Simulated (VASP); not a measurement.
# KMg5S5O2 (an interface model) in VASP: a series of runs

Runs on KMg5S5O2 (an interface model). Level: PBE. Tasks: single point, molecular dynamics.

Everything below comes from runs of VASP 6.6.1. Logs are shortened: lines on timing, memory, paths and dates and some standing lists are left out, and cuts for length are marked.

### 1 Starting point

The cell holds a interface, 13 atoms: a = 3.881 Å, b = 3.884 Å, c = 16.426 Å, α = 89.78°, β = 89.84°, γ = 89.70°.

The cell was built by a generator and needn't be a form met in nature.

### 2 Single point, PBE

File INCAR:

```
SYSTEM = KMg5S5O2
PREC = Accurate
ENCUT = 520
EDIFF = 1E-6
ISMEAR = 0
SIGMA = 0.1
LREAL = .False.
LASPH = .True.
NELM = 100
ALGO = Normal
ISIF = 2
LWAVE = .False.
LCHARG = .False.
GGA = PE
NBANDS = 42
```

File KPOINTS:

```
Automatic mesh
0
Gamma
  4 4 1
  0 0 0
```

File POSCAR:

```
KMg5S5O2
1.0
    3.8811560000      0.0100780000      0.0052500000
    0.0100780000      3.8836240000      0.0073200000
    0.0221860000      0.0309330000     16.4257040000
Mg S O K
5 5 2 1
Direct
    0.0485001595      0.8249041965      0.0645420784
    0.5661825940      0.3518196767      0.2156490353
    0.0699959945      0.8416318983      0.3609330094
    0.5788705834      0.3404044385      0.5103383191
    0.0613867868      0.8412351887      0.6538058203
    0.5553564389      0.3519472507      0.0738799460
    0.0840499290      0.8223455900      0.2154293154
    0.5662601427      0.3408990891      0.3556507991
    0.0829652223      0.8189330653      0.5131985115
    0.5728451723      0.3165224956      0.6510686311
    0.1607502142      0.0073725058      0.9116128048
    0.1409428570      0.0134444871      0.8270211515
    0.6791933862      0.5227936291      0.8753177572
```

Potentials or basis: VASP PAW PBE potentials, release 64 (Mg, S, O, K_sv).

Run with:

```
$ cat potpaw_PBE.64/Mg/POTCAR potpaw_PBE.64/S/POTCAR potpaw_PBE.64/O/POTCAR potpaw_PBE.64/K_sv/POTCAR > POTCAR
$ mpirun -np 1 vasp_std > vasp.out
```

OUTCAR:

```text
SYSTEM = KMg5S5O2
   PREC = Accurate
   ENCUT = 520
   EDIFF = 1E-6
   ISMEAR = 0
   LREAL = .False.
   LASPH = .True.
   NELM = 100
   ISIF = 2
   GGA = PE

 ion  position               nearest neighbor table
   1  0.049  0.825  0.065-   7 2.48  11 2.64   6 2.66   6 2.69   6 2.80   6 2.85   2 3.61  13 3.63

   2  0.566  0.352  0.216-   8 2.30   6 2.33   7 2.61   7 2.72   7 2.79   7 2.87   3 3.60   1 3.61
                             3 3.64   3 3.65
   3  0.070  0.842  0.361-   7 2.39   9 2.50   8 2.73   8 2.74   8 2.75   8 2.77   2 3.60   2 3.64
                             2 3.65
   4  0.579  0.340  0.510-  10 2.31   8 2.54   9 2.67   9 2.71   9 2.80   9 2.81   5 3.57   5 3.60
                             5 3.65   5 3.65
   5  0.061  0.841  0.654-   9 2.31  10 2.64  10 2.72  10 2.79  10 2.84   4 3.57   4 3.60   4 3.65
                             4 3.65
   6  0.555  0.352  0.074-   2 2.33   1 2.66   1 2.69   1 2.80   1 2.85
   7  0.084  0.822  0.215-   3 2.39   1 2.48   2 2.61   2 2.72   2 2.79   2 2.87
   8  0.566  0.341  0.356-   2 2.30   4 2.54   3 2.73   3 2.74   3 2.75   3 2.77
   9  0.083  0.819  0.513-   5 2.31   3 2.50   4 2.67   4 2.71   4 2.80   4 2.81
  10  0.573  0.317  0.651-   4 2.31   5 2.64   5 2.72   5 2.79   5 2.84
  11  0.161  0.007  0.912-  12 1.39   1 2.64  13 2.73  13 2.80  13 2.81
  12  0.141  0.013  0.827-  11 1.39  13 2.74  13 2.78
  13  0.679  0.523  0.875-  11 2.73  12 2.74  12 2.78  11 2.80  11 2.81   1 3.63

  LATTYP: Found a triclinic cell.
 ALAT       =     3.8811726353
 B/A-ratio  =     2.2316998192
 C/A-ratio  =     4.2321611671
 COS(alpha) =     0.0007360202
 COS(beta)  =     0.0027082488
 COS(gamma) =     0.8938489518

  Lattice vectors:

 A1 = (  -3.8811560000,  -0.0100780000,  -0.0052500000)
 A2 = (  -7.7522340000,   3.8634680000,  -0.0031800000)
 A3 = (  -0.0221860000,  -0.0309330000, -16.4257040000)

Analysis of symmetry for initial positions (statically):
=====================================================================
 Subroutine PRICEL returns:
 Original cell was already a primitive cell.

 Routine SETGRP: Setting up the symmetry group for a
 triclinic supercell.

 Subroutine GETGRP returns: Found  1 space group operations
 (whereof  1 operations were pure point group operations)
 out of a pool of  2 trial point group operations.

The static configuration has the point symmetry C_1 .

Analysis of symmetry for dynamics (positions and initial velocities):
=====================================================================
 Subroutine PRICEL returns:
 Original cell was already a primitive cell.

 Routine SETGRP: Setting up the symmetry group for a
 triclinic supercell.

 Subroutine GETGRP returns: Found  1 space group operations
 (whereof  1 operations were pure point group operations)
 out of a pool of  2 trial point group operations.

The dynamic configuration has the point symmetry C_1 .

 Subroutine INISYM returns: Found  1 space group operations
 (whereof  1 operations are pure point group operations),
 and found     1 'primitive' translations

----------------------------------------------------------------------------------------

                                     Primitive cell

  volume of cell :     247.5808

  direct lattice vectors                    reciprocal lattice vectors
     3.881156000  0.010078000  0.005250000     0.257657397 -0.000667967 -0.000346757
     0.010078000  3.883624000  0.007320000    -0.000667967  0.257494102 -0.000484012
     0.022186000  0.030933000 16.425704000    -0.000082055 -0.000114537  0.060880518

  length of vectors
     3.881172635  3.883643975 16.425748110     0.257658496  0.257495423  0.060880681

  position of ions in fractional coordinates (direct lattice)
     0.048500160  0.824904197  0.064542078
     0.566182594  0.351819677  0.215649035
     0.069995994  0.841631898  0.360933009
     0.578870583  0.340404439  0.510338319
     0.061386787  0.841235189  0.653805820
     0.555356439  0.351947251  0.073879946
     0.084049929  0.822345590  0.215429315
     0.566260143  0.340899089  0.355650799
     0.082965222  0.818933065  0.513198512
     0.572845172  0.316522496  0.651068631
     0.160750214  0.007372506  0.911612805
     0.140942857  0.013444487  0.827021151
     0.679193386  0.522793629  0.875317757

  ion indices of the primitive-cell ions
   primitive index   ion index
                 1           1
                 2           2
                 3           3
                 4           4
                 5           5
                 6           6
                 7           7
                 8           8
                 9           9
                10          10
                11          11
                12          12
                13          13

----------------------------------------------------------------------------------------

 KPOINTS: Automatic mesh

Automatic generation of k-mesh.
 Grid dimensions read from file:
 generate k-points for:    4    4    1

 Generating k-lattice:

  Cartesian coordinates                     Fractional coordinates (reciprocal lattice)
     0.064414349 -0.000166992 -0.000086689     0.250000000 -0.000000000  0.000000000
    -0.000166992  0.064373526 -0.000121003     0.000000000  0.250000000  0.000000000
    -0.000082055 -0.000114537  0.060880518     0.000000000  0.000000000  1.000000000

  Length of vectors
     0.064414624  0.064373856  0.060880681

  Shift w.r.t. Gamma in fractional coordinates (k-lattice)
     0.000000000  0.000000000  0.000000000

 Subroutine IBZKPT returns following result:
 ===========================================

 Found     10 irreducible k-points:

 Following reciprocal coordinates:
            Coordinates               Weight
  0.000000  0.000000  0.000000      1.000000
  0.250000 -0.000000  0.000000      2.000000
  0.500000 -0.000000  0.000000      1.000000
 -0.000000  0.250000  0.000000      2.000000
  0.250000  0.250000  0.000000      2.000000
  0.500000  0.250000  0.000000      2.000000
 -0.250000  0.250000 -0.000000      2.000000
 -0.000000  0.500000  0.000000      1.000000
  0.250000  0.500000 -0.000000      2.000000
  0.500000  0.500000  0.000000      1.000000
   k-points           NKPTS =     10   k-points in BZ     NKDIM =     10   number of bands    NBANDS=     42
   number of dos      NEDOS =    301   number of ions     NIONS =     13
   total plane-waves  NPLWV = 113400
   dimension x,y,z NGX =    30 NGY =   30 NGZ =  126
   dimension x,y,z NGXF=    60 NGYF=   60 NGZF=  252
   ions per type =               5   5   2   1
   NGX,Y,Z   is equivalent  to a cutoff of  12.85, 12.84, 12.75 a.u.
   NGXF,Y,Z  is equivalent  to a cutoff of  25.70, 25.68, 25.51 a.u.
 SYSTEM =  KMg5S5O2
   PREC   = accura    normal or accurate (medium, high low for compatibility)
   ISTART =      0    job   : 0-new  1-cont  2-samecut
   ICHARG =      2    charge: 1-file 2-atom 10-const
   ISPIN  =      1    spin polarized calculation?
   LNONCOLLINEAR =      F non collinear calculations
   LSORBIT =      F    spin-orbit coupling
   LASPH  =      T    aspherical Exc in radial PAW
   ENCUT  =  520.0 eV  38.22 Ry    6.18 a.u.   7.22  7.22 30.54*2*pi/ulx,y,z
   NELM   =    100;   NELMIN=  2; NELMDL= -5     # of ELM steps
   EDIFF  = 0.1E-05   stopping-criterion for ELM
   LREAL  =      F    real-space projection
   EDIFFG = 0.1E-04   stopping-criterion for IOM
   NSW    =      0    number of steps for IOM
   IBRION =     -1    ionic relax: 0-MD 1-quasi-New 2-CG
   NFREE  =      0    steps in history (QN), initial steepest desc. (CG)
   ISIF   =      2    stress and relaxation
   ISYM   =      2    0-nonsym 1-usesym 2-fastsym
   POTIM  = 0.5000    time-step for ionic-motion
   TEBEG  =    0.0;   TEEND  =   0.0 temperature during run
   PSTRESS=    0.0 pullay stress
   NELECT =      61.0000    total number of electrons
   NUPDOWN=      -1.0000    fix difference up-down
   EMIN   =  10.00;   EMAX   =-10.00  energy-range for DOS
   EFERMI =   0.00;   METHOD = LEGACY
   ISMEAR =     0;   SIGMA  =   0.10  broadening in eV -4-tet -1-fermi 0-gaus
   EFERMI_NEDOS =   21; number of points for ismear=-14 and -15
   IALGO  =     38    algorithm
   IMIX   =      4    mixing-type and parameters
     AMIX     =   0.40;   BMIX     =  1.00
     AMIX_MAG =   1.60;   BMIX_MAG =  1.00
  volume/ion in A,a.u.               =      19.04       128.52
  Fermi-wavevector in a.u.,A,eV,Ry     =   1.026311  1.939447 14.331219  1.053315
  Thomas-Fermi vector in A             =   2.160197
   LORBIT       =      0    0 simple, 1 ext, 2 COOP (PROOUT), +10 PAW based schemes
   GGA     = PE    functional components
   LHFCALC =     F    Hartree Fock is set to
   AEXX    =    0.0000 exact exchange contribution
   IVDW    =     0    specifies the selected vdW correction
   LEPSILON=     F    determine dielectric tensor
   LRPA    =     F    only Hartree local field effects (RPA)
 non-spin polarized calculation
 Gauss-broadening in eV      SIGMA  =   0.10
  energy-cutoff  :      520.00
  volume of cell :      247.58
 maximum number of plane-waves:      6708
 NGX is ok and might be reduce to    30
   NGX = 15   NGY = 15   NGZ = 61

 number of electron      60.9999992 magnetization

 Free energy of the ion-electron system (eV)
  ---------------------------------------------------
  ext. energy  EPLUGINS =         0.00000000
  ---------------------------------------------------
  free energy    TOTEN  =       -53.88504177 eV

  energy without entropy =      -53.82527092  energy(sigma->0) =      -53.85515635

 E-fermi :   2.3572     XC(G=0):  -9.0336

 val. band max:        2.3239748109   @ k =  -0.2500   0.2500  -0.0000
 cond. band min:       2.3648460996   @ k =   0.0000   0.0000   0.0000
 fundamental gap:      0.0408712886
 Fermi energy:         2.3572325810

 k-point     1 :       0.0000    0.0000    0.0000
  band No.  band energies     occupation
      1     -26.4519      2.00000
      2     -19.7473      2.00000
      3     -11.8683      2.00000
      4     -10.1704      2.00000
      5      -9.9288      2.00000
      6      -9.8993      2.00000
[... 34 lines left out ...]
     41       8.2875      0.00000
     42       8.6705      0.00000

 k-point     2 :       0.2500   -0.0000    0.0000
  band No.  band energies     occupation
      1     -26.4378      2.00000
      2     -19.7675      2.00000
      3     -11.8113      2.00000
      4      -9.9507      2.00000
      5      -9.9135      2.00000
      6      -9.8634      2.00000
[... 34 lines left out ...]
     41       8.9752      0.00000
     42       9.1967      0.00000

 k-point     3 :       0.5000   -0.0000    0.0000
  band No.  band energies     occupation
      1     -26.4237      2.00000
      2     -19.7880      2.00000
      3     -11.7509      2.00000
      4      -9.9869      2.00000
      5      -9.9446      2.00000
      6      -9.8272      2.00000
[... 267 lines left out ...]
      4     -10.0394      2.00000
      5      -9.9932      2.00000
      6      -9.9647      2.00000
[... 34 lines left out ...]
     41       8.9664      0.00000
     42       9.1012      0.00000

 k-point    10 :       0.5000    0.5000    0.0000
  band No.  band energies     occupation
      1     -26.4054      2.00000
      2     -19.7515      2.00000
      3     -11.7120      2.00000
      4     -10.1462      2.00000
      5     -10.1302      2.00000
      6      -9.9469      2.00000
[... 34 lines left out ...]
     41       8.6203      0.00000
     42       9.4822      0.00000

------------------------ aborting loop because EDIFF is reached ----------------------------------------

  FORCE on cell =-STRESS in cart. coord.  units (eV):
  Direction    XX          YY          ZZ          XY          YZ          ZX
  --------------------------------------------------------------------------------------
  -------------------------------------------------------------------------------------
  Total       -5.9205612     -6.4527505     10.9862501     -0.2714645      0.7586781     -0.1210259
  in kB      -38.3139072    -41.7578799     71.0956536     -1.7567364      4.9096563     -0.7831987
  external PRESSURE =      -2.9920445 kB  Pullay stress =       0.0000000 kB

 VOLUME and BASIS-vectors are now :
 -----------------------------------------------------------------------------
  energy-cutoff  :      520.00
  volume of cell :      247.58
      direct lattice vectors                 reciprocal lattice vectors
     3.881156000  0.010078000  0.005250000     0.257657397 -0.000667967 -0.000346757
     0.010078000  3.883624000  0.007320000    -0.000667967  0.257494102 -0.000484012
     0.022186000  0.030933000 16.425704000    -0.000082055 -0.000114537  0.060880518

 POSITION                                       TOTAL-FORCE (eV/Angst)
 -----------------------------------------------------------------------------------
      0.19798      3.20610      1.06644         0.097086      0.206614      0.162169
      2.20577      1.37871      3.54774         0.082502     -0.072017     -0.305048
      0.28816      3.28045      5.93511        -0.025160      0.028075      0.289347
      2.26144      1.34362      8.38820         0.009709     -0.008194     -0.880082
      0.26124      3.28788     10.74570         0.036879      0.068704      0.793973
      2.16061      1.37471      1.21902         0.220027     -0.057996     -1.692855
      0.33928      3.20119      3.54504        -0.220326      0.286298     -0.362222
      2.20907      1.34063      5.84728         0.119258     -0.165325      1.626051
      0.34164      3.19714      8.43608        -0.060708      0.053931     -1.437147
      2.24094      1.25517     10.69958         0.050334      0.081321      1.775327
      0.64420      0.05845     14.97478        -0.006371     -0.055429     -0.014179
      0.56550      0.07922     13.58524         0.025062     -0.106044      0.312723
      2.66074      2.06426     14.38510        -0.328292     -0.259938     -0.268057
 -----------------------------------------------------------------------------------
    total drift:                                0.000134     -0.000096     -0.000003

  FREE ENERGIE OF THE ION-ELECTRON SYSTEM (eV)
  ---------------------------------------------------
  free  energy   TOTEN  =       -53.8850417735 eV

  energy  without entropy=      -53.8252709166  energy(sigma->0) =      -53.85515635
```

Run time: 3.1 min. Hardware: 1 thread of Intel Xeon Platinum 8259CL at 2.50GHz (Skylake/Cascade Lake), shared host; peak memory 0.38 GiB.

Results:

```yaml
Free_energy: -53.8850 eV
Pressure: -0.3 GPa
Largest_force: 1.778 eV/Å
Band_gap_on_the_k_mesh: none (metal or under the smearing width)
```

Forces on the atoms (eV/Å):
```
Mg   0.097  0.207  0.162
Mg   0.083 -0.072 -0.305
Mg  -0.025  0.028  0.289
Mg   0.010 -0.008 -0.880
Mg   0.037  0.069  0.794
S    0.220 -0.058 -1.693
S   -0.220  0.286 -0.362
S    0.119 -0.165  1.626
S   -0.061  0.054 -1.437
S    0.050  0.081  1.775
O   -0.006 -0.055 -0.014
O    0.025 -0.106  0.313
K   -0.328 -0.260 -0.268
```

Stress tensor (GPa, compression positive):
```
-3.83 -0.18 -0.08
-0.18 -4.18  0.49
-0.08  0.49  7.11
```

Caveat: the k mesh is coarse (spacing up to 0.40 Å⁻¹), so the values aren't converged; an odd number of electrons without spin polarisation forces a metal; a magnetic or distorted state may lie lower.

### 3 Single point, PBE

File INCAR:

```
  ALGO = Normal
  EDIFF = 1E-6
  ENCUT = 520
  GGA = PE
  ISIF = 2
  ISMEAR = 0
  LASPH = True
  LCHARG = True
  LELF = True
  LREAL = False
  LVHAR = True
  LWAVE = False
  NBANDS = 42
  NELM = 100
  PREC = Accurate
  SIGMA = 0.1
```

File KPOINTS:

```
k-points
0
Gamma
  4 4 1
```

File POSCAR:

```
KMg5S5O2
1.0
    3.8811560000      0.0100780000      0.0052500000
    0.0100780000      3.8836240000      0.0073200000
    0.0221860000      0.0309330000     16.4257040000
Mg S O K
5 5 2 1
Direct
    0.0374426300      0.8340622835      0.0622749619
    0.5660260699      0.3539693114      0.2137483001
    0.0699184348      0.8514862758      0.3617762775
    0.5889943150      0.3528271662      0.5076799804
    0.0507076480      0.8389409093      0.6553169190
    0.5550623807      0.3560691153      0.0695865149
    0.0757031283      0.8176473055      0.2164473060
    0.5731477617      0.3385203179      0.3574559730
    0.0839133445      0.8183628490      0.5144577084
    0.5823686607      0.3193527596      0.6551853061
    0.1575672452     -0.0079728261      0.9098211031
    0.1290174636      0.0001025357      0.8252530246
    0.6823610778      0.5177300290      0.8754856912
```

Potentials or basis: VASP PAW PBE potentials, release 64 (Mg, S, O, K_sv).

Run with:

```
$ cat potpaw_PBE.64/Mg/POTCAR potpaw_PBE.64/S/POTCAR potpaw_PBE.64/O/POTCAR potpaw_PBE.64/K_sv/POTCAR > POTCAR
$ mpirun -np 1 vasp_std > vasp.out
```

Run time: 3.3 min. Hardware: 1 thread of Intel Xeon Platinum 8259CL at 2.50GHz (Skylake/Cascade Lake), shared host; peak memory 0.38 GiB.

It converged, with:

| Item | Value |
| --- | --- |
| Free energy | -54.1132 eV |
| Pressure | -1.1 GPa |
| Largest force | 1.415 eV/Å |
| Band gap on the k mesh | none (metal or under the smearing width) |

Forces on the atoms (eV/Å):
```
Mg   0.144  0.195  0.257
Mg   0.042 -0.069 -0.104
Mg   0.010  0.014  0.309
Mg  -0.036 -0.070  0.089
Mg   0.062  0.052  0.847
S    0.155 -0.082 -1.247
S   -0.100  0.302 -0.636
S    0.022 -0.139  0.974
S    0.036  0.097 -1.412
S   -0.024  0.108  0.947
O    0.039  0.007 -0.113
O    0.067 -0.065  0.440
K   -0.415 -0.351 -0.350
```

Stress tensor (GPa, compression positive):
```
-3.87 -0.06 -0.24
-0.06 -4.13  0.52
-0.24  0.52  4.84
```

Levels at points of the mesh, in eV from the Fermi level:
```
           k point  band 26  band 27  band 28  band 29  band 30  band 31  band 32  band 33  band 34  band 35
(0.00, 0.00, 0.00)    -0.45    -0.42    -0.07    -0.05    -0.01     0.01     2.59     2.92     3.21     4.30
(0.50, 0.00, 0.00)    -0.79    -0.75    -0.72    -0.53    -0.02     0.04     3.73     4.36     4.60     4.90
(0.00, 0.50, 0.00)    -0.83    -0.71    -0.66    -0.52    -0.08     0.03     3.77     4.29     4.59     4.91
(0.50, 0.50, 0.00)    -1.65    -1.36    -1.25    -1.25    -0.37    -0.31     2.50     2.79     3.73     4.44
```

Caveat: the k mesh is coarse (spacing up to 0.40 Å⁻¹), so the values aren't converged; an odd number of electrons without spin polarisation forces a metal; a magnetic or distorted state may lie lower.

(Part 1 of 2 ends here.)
